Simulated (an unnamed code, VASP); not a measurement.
# TiS2 (1T-TiS2, 1 layer) in two plane-wave programs, part 2 of 2

One calculation is typed for both programs; each brings its own data sets. How far apart do they land? The structure shown is the start of the unnamed-code relaxation below; VASP solves that cell, so the two are compared at the walk's first step.

VASP 6.6.1 and the unnamed code.

So far: The starting structure; the unnamed code: relaxation, PBE.

**3. VASP: single point, PBE, start cell**

Level of this step: PBE, no spin polarisation; plane waves and PAW (S, Ti_sv) (VASP).

The same cell, functional, mesh and smearing now go to VASP, with its own data sets.

Lines of VASP's logs that name or quote its potential files are left out.

File INCAR:

```
SYSTEM = TiS2
PREC = Accurate
ENCUT = 400
EDIFF = 1E-06
NELM = 120
ISMEAR = -1
SIGMA = 0.05
LREAL = .FALSE.
ALGO = Normal
GGA = PE
NBANDS = 18
LASPH = .TRUE.
LORBIT = 11
LWAVE = .FALSE.
LCHARG = .FALSE.
ISIF = 2
LDIPOL = .TRUE.
IDIPOL = 3
DIPOL = 0.5 0.5 0.5
LVHAR = .TRUE.
GGA_COMPAT = .FALSE.
NELMDL = -8
```

File POSCAR:

```
TiS2
1.0
    3.4100000000      0.0000000000      0.0000000000
   -1.7050000000      2.9531470000      0.0000000000
    0.0000000000      0.0000000000     19.1138830000
S Ti
2 1
Direct
    0.6666666102      0.3333332205      0.4185439453
    0.3333332205      0.6666664409      0.5814560547
    0.0000000000      0.0000000000      0.4999999738
```

File KPOINTS:

```
Automatic mesh
0
Gamma
12 12 1
0 0 0
```

The projector-augmented-wave data sets are S and Ti_sv (PBE family, release 64).

Command:

```sh
$ mpirun -np 1 vasp_std
```

Numbers of over 12 decimals in the logs are rounded to 6 here.

The log of the run:

```text
[banner, memory and clock lines left out]
running    1 mpi-ranks, on    1 nodes
 distrk:  each k-point on    1 cores,    1 groups
 distr:  one band on    1 cores,    1 groups

 POSCAR found type information on POSCAR S Ti
 POSCAR found :  2 types and       3 ions
 LDA part: xc-table for (Slater+PW92), standard interpolation
 POSCAR, INCAR and KPOINTS ok, starting setup
 FFT: planning ... GRIDC
 FFT: planning ... GRID_SOFT
 FFT: planning ... GRID
 WAVECAR not read
 entering main loop
       N       E                     dE             d eps       ncg     rms          rms(c)
DAV:   1     0.153096549933E+03    0.15310E+03   -0.10261E+04   836   0.901E+02
DAV:   2    -0.135987020445E+01   -0.15446E+03   -0.15185E+03   886   0.246E+02
DAV:   3    -0.228331586964E+02   -0.21473E+02   -0.21193E+02  1132   0.823E+01
DAV:   4    -0.238679651667E+02   -0.10348E+01   -0.10335E+01   938   0.168E+01
DAV:   5    -0.239388388037E+02   -0.70874E-01   -0.70866E-01  1038   0.347E+00
DAV:   6    -0.239405231917E+02   -0.16844E-02   -0.16844E-02  1046   0.504E-01
DAV:   7    -0.239405515280E+02   -0.28336E-04   -0.28336E-04  1014   0.722E-02
DAV:   8    -0.239405520175E+02   -0.48954E-06   -0.48953E-06  1046   0.891E-03    0.136E+01
DAV:   9    -0.215260212370E+02    0.24145E+01   -0.39687E+01   838   0.468E+01    0.137E+01
DAV:  10    -0.203320770612E+02    0.11939E+01   -0.30834E+01   870   0.378E+01    0.647E+00
DAV:  11    -0.198233202898E+02    0.50876E+00   -0.48860E+00   736   0.172E+01    0.297E+00
DAV:  12    -0.197967403528E+02    0.26580E-01   -0.18655E-01   776   0.320E+00    0.192E+00
DAV:  13    -0.197504738450E+02    0.46267E-01   -0.25419E-01   848   0.345E+00    0.642E-01
DAV:  14    -0.197562286720E+02   -0.57548E-02   -0.42003E-02   784   0.155E+00    0.685E-01
[...]
DAV:  21    -0.197490926697E+02   -0.52388E-04   -0.69553E-05   850   0.537E-02    0.121E-02
DAV:  22    -0.197491118482E+02   -0.19179E-04   -0.12612E-05   858   0.267E-02    0.310E-03
DAV:  23    -0.197491286551E+02   -0.16807E-04   -0.12640E-06   660   0.716E-03    0.522E-03
DAV:  24    -0.197491436338E+02   -0.14979E-04   -0.83122E-07   578   0.419E-03    0.168E-03
DAV:  25    -0.197491547107E+02   -0.11077E-04   -0.81957E-07   632   0.476E-03    0.139E-03
DAV:  26    -0.197491594444E+02   -0.47337E-05   -0.50234E-07   564   0.452E-03    0.981E-04
DAV:  27    -0.197491620525E+02   -0.26081E-05   -0.19575E-07   566   0.265E-03    0.379E-04
DAV:  28    -0.197491624806E+02   -0.42810E-06   -0.21862E-08   446   0.675E-04
   1 F= -.19749162E+02 E0= -.19746086E+02  d E =-.615277E-02
```

Parts of OUTCAR (step 3):

```text
ion  position               nearest neighbor table
   1  0.667  0.333  0.419-   3 2.51   3 2.51   3 2.51
   2  0.333  0.667  0.581-   3 2.51   3 2.51   3 2.51
   3  0.000  0.000  0.500-   1 2.51   1 2.51   2 2.51   1 2.51   2 2.51   2 2.51

  LATTYP: Found a hexagonal cell.
 ALAT       =     3.4100000000
 C/A-ratio  =     5.6052442815

 Subroutine GETGRP returns: Found 12 space group operations
 (whereof 12 operations were pure point group operations)

The static configuration has the point symmetry D_3d.

 Found     19 irreducible k-points:

   k-points           NKPTS =     19   k-points in BZ     NKDIM =     19   number of bands    NBANDS=     18

   dimension x,y,z NGX =    24 NGY =   24 NGZ =  126
   dimension x,y,z NGXF=    48 NGYF=   48 NGZF=  252

   ENCUT  =  400.0 eV  29.40 Ry    5.42 a.u.   5.56  5.56 31.17*2*pi/ulx,y,z

   NELECT =      24.0000    total number of electrons

 k-points in reciprocal lattice and weights: Automatic mesh
   0.00000000  0.00000000  0.00000000       0.007
   0.08333333 -0.00000000  0.00000000       0.042
   0.16666667  0.00000000  0.00000000       0.042
   0.25000000  0.00000000  0.00000000       0.042
   0.33333333  0.00000000  0.00000000       0.042
   0.41666667 -0.00000000  0.00000000       0.042
   0.50000000  0.00000000  0.00000000       0.021
   0.08333333  0.08333333  0.00000000       0.042
   0.16666667  0.08333333  0.00000000       0.083
[...]
0.33333333  0.25000000  0.00000000       0.083
   0.33333333  0.33333333  0.00000000       0.014

 dipolmoment           0.000000      0.000000      0.000004 electrons x Angstroem

 average (electrostatic) potential at core
       1 -93.5561       2 -93.5560       3 -84.3991

 E-fermi :  -2.5430

 k-point     1 :       0.0000    0.0000    0.0000
  band No.  band energies     occupation
    ...
      6     -14.7636      2.00000
      7      -6.8746      2.00000
      8      -4.5945      2.00000
      9      -4.5945      2.00000
     10      -4.0661      2.00000
     11      -2.2637      0.00748
     12      -2.2637      0.00748
     13      -1.9060      0.00001
     14      -1.9060      0.00001
     15      -1.6808      0.00000
    ...

 k-point     2 :       0.0833   -0.0000    0.0000
  band No.  band energies     occupation
    ...
      8      -4.9352      2.00000
      9      -4.5759      2.00000
     10      -3.8133      2.00000
     11      -2.9482      1.99940
     12      -2.6266      1.68377
     13      -1.8384      0.00000
     14      -1.5714      0.00000
     15      -1.4407      0.00000
     16       0.4427      0.00000
     17       0.6396      0.00000
    ...

 k-point     3 :       0.1667    0.0000    0.0000
  band No.  band energies     occupation
    ...
      8      -5.4368      2.00000
      9      -4.5416      2.00000
     10      -4.0486      2.00000
     11      -3.6091      2.00000
     12      -3.0605      1.99994
     13      -1.9540      0.00002
     14      -1.2242      0.00000
     15      -1.1488      0.00000
     16       0.1082      0.00000
     17       0.5653      0.00000
    ...

  Total       -1.8757538     -1.8757543     -4.6433053      0.0000000     -0.0000000      0.0000000
  in kB      -15.6134206    -15.6134246    -38.6499964      0.0000000     -0.0000000      0.0000000
  external PRESSURE =     -23.2922805 kB  Pullay stress =       0.0000000 kB

  energy-cutoff  :      400.00
  volume of cell :      192.48
      direct lattice vectors                 reciprocal lattice vectors
     3.410000000  0.000000000  0.000000000     0.293255132  0.169310908  0.000000000
    -1.705000000  2.953147000  0.000000000     0.000000000  0.338621816  0.000000000
     0.000000000  0.000000000 19.113883000     0.000000000  0.000000000  0.052317993

 POSITION                                       TOTAL-FORCE (eV/Angst)
 -----------------------------------------------------------------------------------
      1.70500      0.98438      8.00000        -0.000000      0.000000      1.463278
      0.00000      1.96876     11.11388         0.000000     -0.000000     -1.463278
      0.00000      0.00000      9.55694         0.000000      0.000000      0.000000
 -----------------------------------------------------------------------------------
    total drift:                               -0.000000      0.000512      0.001342

  FREE ENERGIE OF THE ION-ELECTRON SYSTEM (eV)
  ---------------------------------------------------
  free  energy   TOTEN  =       -19.7491624806 eV

  energy  without entropy=      -19.7430097070  energy(sigma->0) =      -19.74608609

 vacuum level on the upper side and lower side of the slab         3.364         3.364

 total charge
# of ion       s       p       d       tot
------------------------------------------
    1        1.360   2.321   0.000   3.681
    2        1.360   2.321   0.000   3.681
    3        2.172   6.156   1.730  10.058
--------------------------------------------------
tot          4.892  10.798   1.730  17.420

[... 3 further parts left out ...]
```

This run has no spin polarisation, so a moment on Ti, if there is one, isn't seen.

**4. Comparison**

Known differences besides the potentials themselves: the cutoff is 420 eV in the unnamed code and 400 eV in VASP. Total energies have different zeros and are not compared.

Forces (eV/Å; atoms numbered as in POSCAR):

| atom | unnamed code x, y, z | VASP x, y, z |
| --- | --- | --- |
| S1 | 0.000, 0.000, 1.477 | 0.000, 0.000, 1.463 |
| S2 | 0.000, 0.000, -1.477 | 0.000, 0.000, -1.463 |
| Ti3 | 0.000, 0.000, 0.000 | 0.000, 0.000, 0.000 |

The forces differ by 6.3 meV/Å r.m.s., which is 0.9 % of the r.m.s. force of 0.690 eV/Å (both taken over all components). Where the cell holds vacuum, a pressure given here is an average over it and none of the material.

**5. Outcome**

```
r.m.s. force difference (single point, PBE, start cell) : 0.91 % of the r.m.s. force
```

In words: The r.m.s. force difference is 0.91 % of the r.m.s. force (single point, PBE, start cell), within the 3 % picked in this series as the mark of a large difference. Such differences can come from data sets, numerical settings and the points named under the comparisons, not from the functional's error against experiment.

[Lines on the potential files, build, host, timing and source positions are cut from VASP's logs without a mark.]

[Logs are printed without paths, hosts, clocks, repeated set-up lines and the standing remarks that a program may print on its own settings, such as how far it seeks lower states.]

[Hosts, paths, dates, database ids (printed as entryN), source tags and the programs' standing remarks are cut or masked in the printed files.]

[VASP runs that did not converge can be left out without a line of their own.]
